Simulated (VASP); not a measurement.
All values below come from revPBE GGA, VASP's PBE PAW potentials (set 64) (plane waves; VASP).

Input for VASP

File POSCAR:
```
Zn atom
1
   12.0000000000     0.0000000000     0.0000000000
    0.0000000000    12.5000000000     0.0000000000
    0.0000000000     0.0000000000    13.0000000000
Zn
1
Direct
  0.0000000000   0.0000000000   0.0000000000
```

**INCAR**
```
# general
SYSTEM  = Zn atom
PREC    = Normal
ENCUT   = 520   # plane-wave cut-off (eV)
LREAL   = .FALSE.   # projection in real space or not
LASPH   = .TRUE.   # aspherical one-centre terms
ISYM    = 0

# electronic loop
EDIFF   = 1E-6   # SCF stop (eV)
NELM    = 200   # most electronic steps
ALGO    = All   # all-band CG
LMAXMIX = 4   # l cut-off of mixed one-centre charges

# smearing
ISMEAR  = 0   # Gaussian
SIGMA   = 0.01

# functional
GGA     = RE   # revPBE

# spin
ISPIN   = 2
MAGMOM  = 0
NUPDOWN = 0

# output
LWAVE   = .FALSE.
LCHARG  = .FALSE.
LORBIT  = 10
```

File KPOINTS:
```
Automatic mesh
0
Gamma
1 1 1
0 0 0
```

POTCAR, in this order: Zn (PBE.64 set). Program: vasp_gam. Read from the step before: WAVECAR.

The resulting files:

OSZICAR:
```
       N       E                     dE             d eps       ncg     rms           ort
SDA:   1    -0.200490528457E-01   -0.20049E-01    0.00000E+00    10   0.318E-02   0.000E+00
CGA:   2    -0.205718255422E-01   -0.52277E-03   -0.52284E-03    10   0.122E-02   0.526E-08
CGA:   3    -0.208751370437E-01   -0.30331E-03   -0.30296E-03    10   0.110E-03   0.743E-05
CGA:   4    -0.209155351961E-01   -0.40398E-04   -0.39956E-04    10   0.203E-04   0.281E-05
CGA:   5    -0.209216795281E-01   -0.61443E-05   -0.61912E-05    10   0.137E-04  -0.568E-06
CGA:   6    -0.209247159587E-01   -0.30364E-05   -0.30365E-05    10   0.262E-05  -0.217E-07
CGA:   7    -0.209257219960E-01   -0.10060E-05   -0.10120E-05    10   0.525E-06  -0.369E-07
CGA:   8    -0.209258393131E-01   -0.11732E-06   -0.11744E-06    10   0.175E-06   0.109E-07
   1 F= -.20925839E-01 E0= -.20925839E-01  d E =-.136526E-12  mag=     0.0000
```

OUTCAR:
```
------------------------ aborting loop because EDIFF is reached ----------------------------------------
  FORCE on cell =-STRESS in cart. coord.  units (eV):
  Direction    XX          YY          ZZ          XY          YZ          ZX
  --------------------------------------------------------------------------------------
  Total       -0.0033450      0.0051650      0.0009901     -0.0000000      0.0000000     -0.0000000
  in kB       -0.0027484      0.0042437      0.0008135     -0.0000000      0.0000000     -0.0000000
  external PRESSURE =       0.0007696 kB  Pullay stress =       0.0000000 kB
  volume of cell :     1950.00
      direct lattice vectors                 reciprocal lattice vectors
    12.000000000  0.000000000  0.000000000     0.083333333  0.000000000  0.000000000
     0.000000000 12.500000000  0.000000000     0.000000000  0.080000000  0.000000000
     0.000000000  0.000000000 13.000000000     0.000000000  0.000000000  0.076923077
 POSITION                                       TOTAL-FORCE (eV/Angst)
 -----------------------------------------------------------------------------------
      0.00000      0.00000      0.00000        -0.000000     -0.000000      0.000000
 -----------------------------------------------------------------------------------
    total drift:                               -0.000000     -0.000000      0.000000
  FREE ENERGIE OF THE ION-ELECTRON SYSTEM (eV)
  ---------------------------------------------------
  free  energy   TOTEN  =        -0.0209258393 eV

  energy  without entropy=       -0.0209258393  energy(sigma->0) =       -0.02092584

 total charge

# of ion       s       p       d       tot
------------------------------------------
    1        0.874   0.000   9.737  10.612

 magnetization (x)

# of ion       s       p       d       tot
------------------------------------------
    1        0.000  -0.000   0.000   0.000
```
(Selected blocks of OUTCAR.)

The atom is in its closed-shell ground state, with 3d and 4s full and no moment.

The cell is a free atom in a box.
